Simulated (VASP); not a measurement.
**CeNiC2 with rev-vdW-DF2 + U: from relaxation to properties**

Wanted: the relaxed cell of CeNiC2 and its properties. The steps: magnetic order: ferromagnetic, magnetic order: antiferromagnetic within the cell, magnetic order: antiferromagnetic, q = (0, 0, 1/2), magnetic order: antiferromagnetic, q = (1/2, 1/2, 1/2), magnetic order: antiferromagnetic, q = (1/2, 1/2, 0), the orders side by side, relaxing cell and atoms (rev-vdW-DF2 + U), second relaxation, density, ELF and potential (rev-vdW-DF2 + U), band structure (rev-vdW-DF2 + U), total and projected DOS (rev-vdW-DF2 + U), volume scan with rev-vdW-DF2 + U, fit for rev-vdW-DF2 + U and independent-particle dielectric function (rev-vdW-DF2 + U). The start is a computed cell from the Materials Project.

Method: rev-vdW-DF2, DFT+U (Ce f 7 eV, Ni d 3 eV), spin-polarised from a ferromagnetic start; plane waves and PAW (Ce, Ni, C), in the first sound run; inputs show where later runs differ, in VASP 6.6.1.

## (1) Set-up

The structure is orthorhombic, space group Amm2 (No. 38). Conventional cell: a = 3.863 Å, b = 4.509 Å, c = 6.059 Å, α = 90.00°, β = 90.00°, γ = 90.00°. Ce has 8 C at 2.73 to 2.78 Å and 6 Ni at 3.04 to 3.07 Å nearest. Nearest to Ni lie 4 C at 1.95 to 2.00 Å and 6 Ce at 3.04 to 3.07 Å. C has 1 C at 1.38 Å and 2 Ni at 1.95 to 2.00 Å and 4 Ce at 2.73 to 2.78 Å nearest. Farther neighbours are not listed.

## (2) Magnetic order: ferromagnetic

The properties of a magnet depend on its order, so a few collinear patterns are compared first on the cell as listed, beginning with all moments parallel. rev-vdW-DF2 revises the exchange of vdW-DF2 for solids. LUSE_VDW switches on a nonlocal correlation term for dispersion. A Hubbard U penalises fractional filling of the localised shell, which semilocal functionals favour.

Contents of INCAR:

```
SYSTEM = CeNiC2
PREC = Accurate
ENCUT = 520
EDIFF = 1E-06
NELM = 150
ISMEAR = 0
SIGMA = 0.05
LREAL = .FALSE.
ALGO = Normal
GGA = MK
AGGAC = 0
LUSE_VDW = .TRUE.
PARAM1 = 0.1234
PARAM2 = 0.711357
ZAB_VDW = -1.8867
LASPH = .TRUE.
NBANDS = 25
ISPIN = 2
MAGMOM = 1 1 0 0
LDAU = .TRUE.
LDAUTYPE = 2
LDAUL = 3 2 -1
LDAUU = 7 3 0
LDAUJ = 0 0 0
LDAUPRINT = 1
LMAXMIX = 6
AMIX = 0.2
BMIX = 1E-04
AMIX_MAG = 0.8
BMIX_MAG = 1E-04
LORBIT = 11
LWAVE = .FALSE.
LCHARG = .FALSE.
KPAR = 8
ISIF = 2
```

Contents of POSCAR:

```
CeNiC2
1.0
    3.8630680100      0.0000000000      0.0000000000
    0.0000000000      2.2544835692      3.0294332271
    0.0000000000     -2.2544835692      3.0294332271
Ce Ni C
1 1 2
Direct
    0.0000000000      0.9933555900      0.9933555900
    0.5000000000      0.5989025200      0.5989025200
    0.5000000000      0.4423123600      0.1370295300
    0.5000000000      0.1370295300      0.4423123600
```

Contents of KPOINTS:

```
Automatic mesh
0
Gamma
6 6 6
0 0 0
```

PAW data sets: Ce, Ni and C (PBE family, release 64).

The run is started by

```console
> mpirun -np 8 vasp_std
```

What it wrote:

```text
[banner, memory and clock lines left out]
running    8 mpi-ranks, on    1 nodes
 distrk:  each k-point on    1 cores,    8 groups
 distr:  one band on    1 cores,    1 groups

 POSCAR found type information on POSCAR CeNiC
 POSCAR found :  3 types and       4 ions
|                                                                             |
|           W    W    AA    RRRRR   N    N  II  N    N   GGGG   !!!           |
|           W    W   A  A   R    R  NN   N  II  NN   N  G    G  !!!           |
|           W    W  A    A  R    R  N N  N  II  N N  N  G       !!!           |
|           W WW W  AAAAAA  RRRRR   N  N N  II  N  N N  G  GGG   !            |
|           WW  WW  A    A  R   R   N   NN  II  N   NN  G    G                |
|           W    W  A    A  R    R  N    N  II  N    N   GGGG   !!!           |
|                                                                             |
|     For optimal performance we recommend to set                             |
|       NCORE = 2 up to number-of-cores-per-socket                            |
|     NCORE specifies how many cores store one orbital (NPAR=cpu/NCORE).      |
|     This setting can greatly improve the performance of VASP for DFT.       |
|     The default, NCORE=1 might be grossly inefficient on modern             |
|     multi-core architectures or massively parallel machines. Do your        |
|     Unfortunately you need to use the default for GW and RPA                |
|     calculations (for HF NCORE is supported but not extensively tested      |
|     yet).                                                                   |
|                                                                             |

|                                                                             |
|               ----> ADVICE to this user running VASP <----                  |
|                                                                             |
|     You have switched on vdW-DFT.                                           |
|     This routine was written and supplied by Jiri Klimes. We recommend      |
|     that you carefully read and cite the following publications:            |
|       J. Klimes, D.R. Bowler, A. Michelides                                 |
|          J. Phys.: Cond Matt. 22 022201 (2010)                              |
|       J. Klimes, D.R. Bowler, A. Michelides                                 |
|          Phys. Rev. B. 83, 195131 (2011)                                    |
|     and references therein.                                                 |
|                                                                             |

|                                                                             |
|               ----> ADVICE to this user running VASP <----                  |
|                                                                             |
|     You enforced a specific xc type in the INCAR file but a different       |
|     [... a line on the potential file left out ...]
|     I HOPE YOU KNOW WHAT YOU ARE DOING!                                     |
|                                                                             |

 LDA part: xc-table for (Slater+PW92), standard interpolation
 POSCAR, INCAR and KPOINTS ok, starting setup
 FFT: planning ... GRIDC
 FFT: planning ... GRID_SOFT
 FFT: planning ... GRID
 WAVECAR not read
 entering main loop
       N       E                     dE             d eps       ncg     rms          rms(c)
DAV:   1     0.259447029742E+03    0.25945E+03   -0.12840E+04  5216   0.153E+03
DAV:   2     0.125033495992E+02   -0.24694E+03   -0.21174E+03  5526   0.287E+02
DAV:   3    -0.240687046340E+02   -0.36572E+02   -0.34959E+02  6304   0.128E+02
DAV:   4    -0.262316898141E+02   -0.21630E+01   -0.21310E+01  7568   0.298E+01
DAV:   5    -0.263835513338E+02   -0.15186E+00   -0.15176E+00  9018   0.695E+00    0.219E+01
DAV:   6    -0.210564252612E+02    0.53271E+01   -0.38382E+01  8921   0.647E+01    0.143E+01
DAV:   7    -0.199643409462E+02    0.10921E+01   -0.10870E+01  8478   0.420E+01    0.706E+00
DAV:   8    -0.199065417410E+02    0.57799E-01   -0.11967E+00  8735   0.139E+01    0.532E+00
DAV:   9    -0.201524476764E+02   -0.24591E+00   -0.11566E+00  8050   0.109E+01    0.753E+00
DAV:  10    -0.202811888333E+02   -0.12874E+00   -0.51230E-01  8878   0.506E+00    0.752E+00
DAV:  11    -0.199507081533E+02    0.33048E+00   -0.83048E-01  8934   0.281E+00    0.351E+00
DAV:  12    -0.199663904787E+02   -0.15682E-01   -0.11488E-01  7390   0.336E+00    0.222E+00
DAV:  13    -0.200047597606E+02   -0.38369E-01   -0.70380E-02  7132   0.306E+00    0.193E+00
DAV:  14    -0.200287324936E+02   -0.23973E-01   -0.70111E-02  6681   0.266E+00    0.856E-01
DAV:  15    -0.200371918214E+02   -0.84593E-02   -0.44655E-02  8465   0.863E-01    0.109E+00
DAV:  16    -0.200366424862E+02    0.54934E-03   -0.86409E-04  7080   0.205E-01    0.109E+00
DAV:  17    -0.200376102650E+02   -0.96778E-03   -0.82224E-03  6621   0.477E-01    0.471E-01
DAV:  18    -0.200509542175E+02   -0.13344E-01   -0.18979E-02  8522   0.659E-01    0.121E+00
DAV:  19    -0.200597795958E+02   -0.88254E-02   -0.17135E-02  6332   0.122E+00    0.122E+00
DAV:  20    -0.200544946048E+02    0.52850E-02   -0.12708E-02  9263   0.513E-01    0.446E-01
DAV:  21    -0.200539311821E+02    0.56342E-03   -0.14143E-03  6994   0.133E-01    0.118E-01
DAV:  22    -0.200549032170E+02   -0.97203E-03   -0.35080E-03  6411   0.541E-01    0.242E-01
DAV:  23    -0.200548370680E+02    0.66149E-04   -0.13713E-03  8527   0.143E-01    0.172E-01
DAV:  24    -0.200548036826E+02    0.33385E-04   -0.62675E-04  6918   0.133E-01    0.153E-01
DAV:  25    -0.200547761320E+02    0.27551E-04   -0.44838E-04  6497   0.126E-01    0.101E-01
DAV:  26    -0.200547451669E+02    0.30965E-04   -0.48093E-05  6986   0.266E-02    0.363E-02
DAV:  27    -0.200547519650E+02   -0.67981E-05   -0.54905E-06  5128   0.114E-02    0.533E-02
DAV:  28    -0.200547433991E+02    0.85658E-05   -0.82925E-06  4223   0.137E-02    0.159E-02
DAV:  29    -0.200547427322E+02    0.66694E-06   -0.23365E-06  3041   0.918E-03
   1 F= -.20054743E+02 E0= -.20051772E+02  d E =-.594096E-02  mag=     0.0005
```

Wall time 71 s (8 MPI ranks of AMD EPYC 9R45, shared host); peak memory 3.5 GiB.

Lines that name or quote the potential files are left out of all logs, and their timing lines are given in words.

[end of part 1 of 13]

[Lines on the potential files, build, host, timing and source positions are cut from VASP's logs without a mark.]

[Logs are printed without paths, hosts, clocks, repeated set-up lines and the standing remarks that a program may print on its own settings, such as how far it seeks lower states.]

[Hosts, paths, dates, database ids (printed as entryN), source tags and the programs' standing remarks are cut or masked in the printed files.]

[A measured line is paired with the nearest computed mode of its activity, which favours agreement.]

[In band tables of VASP the shares of atoms and orbitals are scaled to a sum of 1 inside the atoms' spheres.]
